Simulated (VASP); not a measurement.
These are PBE GGA, VASP's PBE PAW potentials (set 64) (plane waves; VASP 6.6.1) values and carry that method's errors.

Input for VASP

KPOINTS:
```
Regular mesh
0
Gamma
11 11 6
```

### POSCAR
```
TiS2
1
    1.5914110485    -2.7564061814    -0.0000000000
    1.5914110485     2.7564061814     0.0000000000
   -0.0000000000     0.0000000000     5.0998092381
Ti S
1 2
Direct
  0.0000000000   0.0000000000   0.0000000000
  0.3333330000   0.6666670000   0.2857106688
  0.6666670000   0.3333330000   0.7142893312
```

### INCAR
```
! general
SYSTEM  = TiS2
PREC    = Accurate
ENCUT   = 500
LREAL   = .FALSE.   ! projection in real space or not
LASPH   = .TRUE.   ! aspherical one-centre terms

! electronic loop
EDIFF   = 1E-6
NELM    = 100   ! most electronic steps
ALGO    = Normal   ! blocked Davidson
LMAXMIX = 4   ! l cut-off of mixed one-centre charges

! smearing
ISMEAR  = 1
SIGMA   = 0.1   ! width (eV)

! functional
GGA     = PE   ! PBE

! ions
IBRION  = 2
NSW     = 40
ISIF    = 3
EDIFFG  = -0.02   ! ionic stop
PSTRESS = 300   ! kbar

! output
LWAVE   = .FALSE.
LCHARG  = .FALSE.
```

POTCAR, in this order: Ti_sv S (PBE.64 set). Program: vasp_std.

What VASP printed:

File OSZICAR:
```
...
DAV:  11    -0.180429573036E+02   -0.46400E-06   -0.30004E-06  3040   0.177E-02
   2 F= -.10744342E+02 E0= -.10744250E+02  d E =0.149016E+00
       N       E                     dE             d eps       ncg     rms          rms(c)
DAV:   1    -0.203382897921E+02   -0.22953E+01   -0.37156E+01  2784   0.871E+01    0.125E+01
DAV:   2    -0.198701481287E+02    0.46814E+00   -0.24844E+01  3272   0.494E+01    0.564E+00
DAV:   3    -0.189545659954E+02    0.91558E+00   -0.57687E+00  3568   0.187E+01    0.208E+00
DAV:   4    -0.189115557318E+02    0.43010E-01   -0.41165E-01  2824   0.502E+00    0.586E-01
DAV:   5    -0.189207400765E+02   -0.91843E-02   -0.10476E-01  3784   0.206E+00    0.626E-01
DAV:   6    -0.189312637289E+02   -0.10524E-01   -0.16428E-02  4264   0.949E-01    0.361E-01
DAV:   7    -0.189365555734E+02   -0.52918E-02   -0.92175E-03  3800   0.615E-01    0.299E-01
DAV:   8    -0.189367599575E+02   -0.20438E-03   -0.80528E-03  3864   0.679E-01    0.544E-02
DAV:   9    -0.189367914494E+02   -0.31492E-04   -0.28186E-04  3520   0.135E-01    0.673E-02
DAV:  10    -0.189367690344E+02    0.22415E-04   -0.15812E-04  3896   0.947E-02    0.289E-02
DAV:  11    -0.189367681781E+02    0.85632E-06   -0.59193E-06  3256   0.224E-02
   3 F= -.10965556E+02 E0= -.10965438E+02  d E =-.721988E-01
       N       E                     dE             d eps       ncg     rms          rms(c)
DAV:   1    -0.189250126327E+02    0.11756E-01   -0.11064E-02  2760   0.143E+00    0.202E-01
DAV:   2    -0.189247701757E+02    0.24246E-03   -0.44492E-03  3080   0.705E-01    0.821E-02
DAV:   3    -0.189246196021E+02    0.15057E-03   -0.15822E-03  3336   0.290E-01    0.461E-02
DAV:   4    -0.189245926553E+02    0.26947E-04   -0.21312E-04  2912   0.146E-01    0.138E-02
DAV:   5    -0.189245988383E+02   -0.61830E-05   -0.23539E-05  3400   0.338E-02    0.106E-02
DAV:   6    -0.189246022099E+02   -0.33716E-05   -0.34376E-06  2960   0.115E-02    0.726E-03
DAV:   7    -0.189246053658E+02   -0.31558E-05   -0.51075E-06  3440   0.134E-02    0.234E-03
DAV:   8    -0.189246051026E+02    0.26320E-06   -0.68192E-07  1472   0.697E-03
   4 F= -.10965605E+02 E0= -.10965487E+02  d E =-.722475E-01
       N       E                     dE             d eps       ncg     rms          rms(c)
DAV:   1    -0.188673210318E+02    0.57284E-01   -0.27891E+00  2776   0.163E+01    0.174E+00
DAV:   2    -0.188503812154E+02    0.16940E-01   -0.38516E-01  3048   0.648E+00    0.936E-01
DAV:   3    -0.188420620412E+02    0.83192E-02   -0.10889E-01  3680   0.236E+00    0.486E-01
DAV:   4    -0.188390740358E+02    0.29880E-02   -0.26274E-02  3528   0.149E+00    0.270E-01
DAV:   5    -0.188393958506E+02   -0.32181E-03   -0.24407E-03  3400   0.440E-01    0.119E-01
DAV:   6    -0.188395848348E+02   -0.18898E-03   -0.45025E-04  4296   0.107E-01    0.754E-02
DAV:   7    -0.188396868163E+02   -0.10198E-03   -0.17300E-04  3536   0.981E-02    0.146E-02
DAV:   8    -0.188396895312E+02   -0.27149E-05   -0.46039E-05  3656   0.403E-02    0.130E-02
DAV:   9    -0.188396903907E+02   -0.85954E-06   -0.18826E-06  2480   0.116E-02
   5 F= -.10992374E+02 E0= -.10992315E+02  d E =-.267692E-01
       N       E                     dE             d eps       ncg     rms          rms(c)
DAV:   1    -0.187925900916E+02    0.47099E-01   -0.76014E-01  2760   0.855E+00    0.913E-01
DAV:   2    -0.187881327804E+02    0.44573E-02   -0.10861E-01  3056   0.343E+00    0.504E-01
DAV:   3    -0.187857221110E+02    0.24107E-02   -0.30828E-02  3704   0.125E+00    0.268E-01
DAV:   4    -0.187848860650E+02    0.83605E-03   -0.71530E-03  3512   0.780E-01    0.147E-01
DAV:   5    -0.187849735158E+02   -0.87451E-04   -0.69567E-04  3440   0.232E-01    0.601E-02
DAV:   6    -0.187850283788E+02   -0.54863E-04   -0.13902E-04  4288   0.587E-02    0.381E-02
DAV:   7    -0.187850547693E+02   -0.26391E-04   -0.40622E-05  3352   0.503E-02    0.710E-03
DAV:   8    -0.187850553719E+02   -0.60256E-06   -0.10987E-05  3776   0.186E-02    0.683E-03
DAV:   9    -0.187850555695E+02   -0.19760E-06   -0.30610E-07  1424   0.489E-03
   6 F= -.10995500E+02 E0= -.10995392E+02  d E =-.298952E-01
       N       E                     dE             d eps       ncg     rms          rms(c)
DAV:   1    -0.187898965283E+02   -0.48412E-02   -0.51644E-03  2752   0.705E-01    0.761E-02
DAV:   2    -0.187898682261E+02    0.28302E-04   -0.77750E-04  3048   0.289E-01    0.431E-02
DAV:   3    -0.187898505422E+02    0.17684E-04   -0.21999E-04  3720   0.106E-01    0.230E-02
DAV:   4    -0.187898448752E+02    0.56670E-05   -0.46698E-05  3464   0.633E-02    0.124E-02
DAV:   5    -0.187898449287E+02   -0.53488E-07   -0.47226E-06  3000   0.189E-02
   7 F= -.10995534E+02 E0= -.10995432E+02  d E =-.299291E-01
       N       E                     dE             d eps       ncg     rms          rms(c)
DAV:   1    -0.187931358468E+02   -0.32910E-02   -0.24267E-03  2720   0.486E-01    0.498E-02
DAV:   2    -0.187931235465E+02    0.12300E-04   -0.35039E-04  3104   0.194E-01    0.290E-02
DAV:   3    -0.187931160374E+02    0.75091E-05   -0.94284E-05  3736   0.690E-02    0.152E-02
DAV:   4    -0.187931138347E+02    0.22027E-05   -0.21336E-05  3512   0.420E-02    0.925E-03
DAV:   5    -0.187931138122E+02    0.22556E-07   -0.21651E-06  2152   0.131E-02
   8 F= -.10995527E+02 E0= -.10995429E+02  d E =-.299217E-01
       N       E                     dE             d eps       ncg     rms          rms(c)
DAV:   1    -0.188151811213E+02   -0.22067E-01   -0.56610E-02  2856   0.323E+00    0.353E-01
DAV:   2    -0.188143013617E+02    0.87976E-03   -0.65472E-03  2736   0.992E-01    0.130E-01
DAV:   3    -0.188140494208E+02    0.25194E-03   -0.30147E-03  3392   0.316E-01    0.930E-02
DAV:   4    -0.188139505447E+02    0.98876E-04   -0.11564E-03  3688   0.311E-01    0.426E-02
DAV:   5    -0.188139592678E+02   -0.87230E-05   -0.53431E-05  3200   0.721E-02    0.261E-02
DAV:   6    -0.188139699754E+02   -0.10708E-04   -0.27436E-05  4344   0.364E-02    0.102E-02
DAV:   7    -0.188139716362E+02   -0.16607E-05   -0.73187E-06  3088   0.167E-02    0.418E-03
DAV:   8    -0.188139716071E+02    0.29075E-07   -0.70190E-07  1488   0.751E-03
   9 F= -.10995625E+02 E0= -.10995561E+02  d E =-.987503E-04
       N       E                     dE             d eps       ncg     rms          rms(c)
DAV:   1    -0.188066478789E+02    0.73238E-02   -0.74759E-03  2880   0.117E+00    0.130E-01
DAV:   2    -0.188065279719E+02    0.11991E-03   -0.86527E-04  2736   0.360E-01    0.478E-02
DAV:   3    -0.188064933640E+02    0.34608E-04   -0.40093E-04  3376   0.116E-01    0.342E-02
DAV:   4    -0.188064808331E+02    0.12531E-04   -0.15270E-04  3688   0.113E-01    0.151E-02
DAV:   5    -0.188064830052E+02   -0.21720E-05   -0.70569E-06  3136   0.262E-02    0.921E-03
DAV:   6    -0.188064853882E+02   -0.23830E-05   -0.31266E-06  2824   0.127E-02    0.347E-03
DAV:   7    -0.188064860826E+02   -0.69446E-06   -0.97726E-07  1448   0.651E-03
  10 F= -.10995665E+02 E0= -.10995589E+02  d E =-.138042E-03
       N       E                     dE             d eps       ncg     rms          rms(c)
DAV:   1    -0.187967443968E+02    0.97410E-02   -0.29596E-02  2952   0.226E+00    0.222E-01
DAV:   2    -0.187966039091E+02    0.14049E-03   -0.11674E-02  3312   0.985E-01    0.153E-01
DAV:   3    -0.187962142846E+02    0.38962E-03   -0.33615E-03  3544   0.435E-01    0.654E-02
DAV:   4    -0.187961567988E+02    0.57486E-04   -0.35812E-04  4112   0.180E-01    0.273E-02
DAV:   5    -0.187961583641E+02   -0.15653E-05   -0.17084E-05  2920   0.440E-02    0.193E-02
DAV:   6    -0.187961597908E+02   -0.14267E-05   -0.11244E-06  2064   0.117E-02    0.125E-02
DAV:   7    -0.187961622086E+02   -0.24178E-05   -0.42711E-06  2904   0.193E-02    0.517E-03
DAV:   8    -0.187961621293E+02    0.79295E-07   -0.27348E-07  1392   0.426E-03
  11 F= -.10995729E+02 E0= -.10995680E+02  d E =-.646367E-04
```

OUTCAR:
```
------------------------ aborting loop because EDIFF is reached ----------------------------------------
  FORCE on cell =-STRESS in cart. coord.  units (eV):
  Direction    XX          YY          ZZ          XY          YZ          ZX
  --------------------------------------------------------------------------------------
  Total        7.8023617      7.8023788      7.8537893      0.0000000     -0.0000000      0.0000000
  in kB      300.0741828    300.0748400    302.0520585      0.0000000     -0.0000000      0.0000000
  external PRESSURE =       0.7336938 kB  Pullay stress =     300.0000000 kB
  volume of cell :       41.66
      direct lattice vectors                 reciprocal lattice vectors
     1.551048073 -2.686497009 -0.000000000     0.322362671 -0.186115971 -0.000000000
     1.551048073  2.686497009  0.000000000     0.322362671  0.186115971  0.000000000
     0.000000000 -0.000000000  4.998807521    -0.000000000 -0.000000000  0.200047711
  FREE ENERGIE OF THE ION-ELECTRON SYSTEM (eV)
  ---------------------------------------------------
  free  energy   TOTEN  =       -18.7961621293 eV

  energy  without entropy=      -18.7960141807  energy(sigma->0) =      -18.79611281
  enthalpy is  TOTEN    =       -10.9957292825 eV   P V=        7.8004328468

 reached required accuracy - stopping structural energy minimisation
```
(Selected blocks of OUTCAR.)

CONTCAR:
```
TiS2
   1.00000000000000
     1.5510480728759586   -2.6864970091773381   -0.0000000000000000
     1.5510480728759586    2.6864970091773381    0.0000000000000000
     0.0000000000000000   -0.0000000000000000    4.9988075206460820
  Ti              S
     1     2
Direct
     0.0000000000000000    0.0000000000000000    0.0000000000000000
     0.3333330000000032    0.6666669999999968    0.2941733558918939
     0.6666669999999968    0.3333330000000032    0.7058266441081059
```

File OUTCAR:
```
 val. band max:        9.5527806269   @ k =   0.4545  -0.0000   0.0000

 cond. band min:       9.5932377094   @ k =   0.0000   0.2727   0.1667


 Fermi energy:         9.5699819731

 k-point     1 :       0.0000    0.0000    0.0000
  band No.  band energies     occupation
      1     -47.2183      2.00000
      2     -23.5619      2.00000
      3     -23.3897      2.00000
      4     -23.3897      2.00000
      5      -6.3054      2.00000
      6      -2.7608      2.00000
      7       2.2890      2.00000
      8       6.9643      2.00000
      9       6.9643      2.00000
     10      10.2311     -0.00000
     11      10.4261     -0.00000
     12      10.4261     -0.00000
     13      10.5786     -0.00000
     14      10.5786     -0.00000
     15      10.8870     -0.00000
     16      12.9790      0.00000

 k-point     2 :       0.0909   -0.0000    0.0000
  band No.  band energies     occupation
      1     -47.2148      2.00000
      2     -23.5554      2.00000
      3     -23.4189      2.00000
      4     -23.3961      2.00000
      5      -6.1627      2.00000
      6      -2.7336      2.00000
      7       2.4522      2.00000
      8       6.6852      2.00000
      9       6.9932      2.00000
     10       9.2022      2.00000
     11       9.6894     -0.07061
     12      10.2516     -0.00000
     13      10.4012     -0.00000
     14      11.0484     -0.00000
     15      11.1181     -0.00000
     16      13.1382      0.00000

 k-point     3 :       0.1818    0.0000    0.0000
  band No.  band energies     occupation
      1     -47.2055      2.00000
      2     -23.5383      2.00000
      3     -23.4962      2.00000
      4     -23.4130      2.00000
      5      -5.7481      2.00000
      6      -2.6649      2.00000
      7       2.9133      2.00000
      8       5.9794      2.00000
      9       7.0523      2.00000
     10       7.5555      2.00000
     11       8.8997      2.00000
     12       9.3949      2.03276
     13      10.1056     -0.00000
...
```

Energy and stress use the plane-wave basis of the starting cell. Without a dispersion term in the relaxation, distances and binding between the weakly bound layers, chains or molecules are unreliable, and so is what depends on them.

The compound is TiS2 in the 1T layered structure. This run relaxes it under an external pressure of 30 GPa. Symmetry was kept, so distortions that lower it aren't found.
